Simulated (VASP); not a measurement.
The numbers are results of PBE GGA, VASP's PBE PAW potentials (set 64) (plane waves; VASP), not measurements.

Input for VASP

File KPOINTS:
```
Automatic mesh
0
Gamma
4 4 4
0 0 0
```

INCAR:
```
ALGO  =  Normal   ! blocked Davidson
LREAL  =  .FALSE.   ! projection in real space or not
ISIF  =  2   ! forces and stress, cell fixed
SYSTEM  =  ZnCu2SnS4
EDIFF  =  1E-6   ! SCF stop (eV)
SIGMA  =  0.1   ! width (eV)
GGA  =  PE   ! PBE
ENCUT  =  300   ! plane-wave cut-off (eV)
ISMEAR  =  -1
LWAVE  =  .FALSE.
LASPH  =  .TRUE.   ! aspherical one-centre terms
NELM  =  100
LCHARG  =  .FALSE.
LMAXMIX  =  4
PREC  =  Accurate
```

**POSCAR**
```
ZnCu2SnS4
1.0
 -2.7415540000   2.7415540000   5.4736230000
  2.7415540000  -2.7415540000   5.4736230000
  2.7415540000   2.7415540000  -5.4736230000
Cu Zn Sn S
2 1 1 4
Cartesian
  0.0000000000   0.0000000000   0.0000000000
  0.0000000000   2.7415540000   2.7368115000
  2.7415540000   0.0000000000   2.7368115000
  0.0000000000   0.0000000000   5.4736230000
  4.1463262696   1.3345884872   1.4035464097
  1.3345884872   1.3367817304  -1.4035464097
 -1.4047722696   1.4069655128   6.8771694097
  1.4069655128   1.4047722696   4.0700765903
```

POTCAR, in this order: Cu Zn Sn_d S (PBE.64 set). Program: vasp_std.

At this cut-off the stress carries a Pulay error, which pulls relaxed volumes low. Unless said otherwise, spin-orbit coupling is left out, though it shifts the bands of the heavy elements here.

### Question
What does the run give for the energy per atom (σ→0) and largest force?

### Answer

| Item | Result |
|---|---|
| energy per atom (σ→0) | -4.066 eV/atom |
| largest force | 0.485 eV/Å |

OSZICAR:
```
...
DAV:  11    -0.325297381640E+02   -0.13692E-02   -0.17405E-02  1936   0.210E+00    0.222E-01
DAV:  12    -0.325301642135E+02   -0.42605E-03   -0.21821E-03  1840   0.863E-01    0.676E-02
DAV:  13    -0.325302690865E+02   -0.10487E-03   -0.68383E-04  1848   0.337E-01    0.400E-02
DAV:  14    -0.325302472631E+02    0.21823E-04   -0.19503E-04  1824   0.256E-01    0.160E-02
DAV:  15    -0.325302576726E+02   -0.10410E-04   -0.36787E-05  1704   0.644E-02    0.881E-03
DAV:  16    -0.325302602158E+02   -0.25432E-05   -0.58188E-06  1392   0.265E-02    0.231E-03
DAV:  17    -0.325302605617E+02   -0.34593E-06   -0.11473E-06   880   0.132E-02
   1 F= -.32530261E+02 E0= -.32524928E+02  d E =-.106657E-01
```

The structure comes from a measured ZnCu2SnS4 entry of the Crystallography Open Database, whose conditions weren't checked, with the cell rescaled. It was not relaxed at this level. The k-mesh is coarse (spacing up to 0.41 per Å, 2π included), so the numbers may not be converged in it.
